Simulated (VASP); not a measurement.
All values below come from PBE GGA, VASP's PBE PAW potentials (set 64) (plane waves; VASP).

Input for VASP

### INCAR
```
SYSTEM = SnS2
PREC = Accurate
ENCUT = 800
EDIFF = 1E-6
NELM = 100
ALGO = Normal
LREAL = .FALSE.
LASPH = .TRUE.
ISMEAR = 0
SIGMA = 0.05
GGA = PE
LMAXMIX = 4
LWAVE = .FALSE.
LCHARG = .FALSE.
ISIF = 2
```

**POSCAR**
```
SnS2
1
    1.8250000000    -3.1609930000     0.0000000000
    1.8250000000     3.1609930000     0.0000000000
    0.0000000000     0.0000000000     5.9000000000
Sn S
1 2
Direct
  0.0000000000   0.0000000000   0.0000000000
  0.3333330000   0.6666670000   0.2500000000
  0.6666670000   0.3333330000   0.7500000000
```

KPOINTS:
```
K-points
0
Gamma
  8 8 4
0 0 0
```

POTCAR, in this order: Sn_d S_h (PBE.64 set). Program: vasp_std.

### Question
What will the output report for the number of irreducible k-points (NKPTS), number of bands (NBANDS), largest plane-wave count, number of space-group operations, FFT grid (NGX, NGY, NGZ)?

### Answer

```yaml
number of irreducible k-points (NKPTS): 35
number of bands (NBANDS): 17
largest_plane_wave_count: 3537
number_of_space_group_operations: 12
FFT grid (NGX, NGY, NGZ): 36 × 36 × 54
```

The compound is SnS2 in the 1T layered structure. The cell was not relaxed at this level. The run is one of a series of settings (ENCUT = 800, POTCAR Sn_d S_h (PBE.64 set) against the base run), some of them coarse on purpose.
